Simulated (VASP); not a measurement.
Relaxed, unreconstructed slabs of LiCl (rock salt). Method: PBEsol GGA, VASP's PBE PAW potentials (set 64) (plane waves; VASP).

Slab and bulk use different k-meshes, so the surface energy is good to a few per cent at best.

Task: Order the faces (110) [12 atoms], (100) [8 atoms] by surface energy, lowest first.

Result: (100) [8 atoms] (0.17 J/m²), (110) [12 atoms] (0.37 J/m²)

Runs of the series that failed, ran out of time, didn't relax or are held back are left out, and each face is given by its thickest slab.

The cell is a thin slab with vacuum, built from LiCl (rock salt).
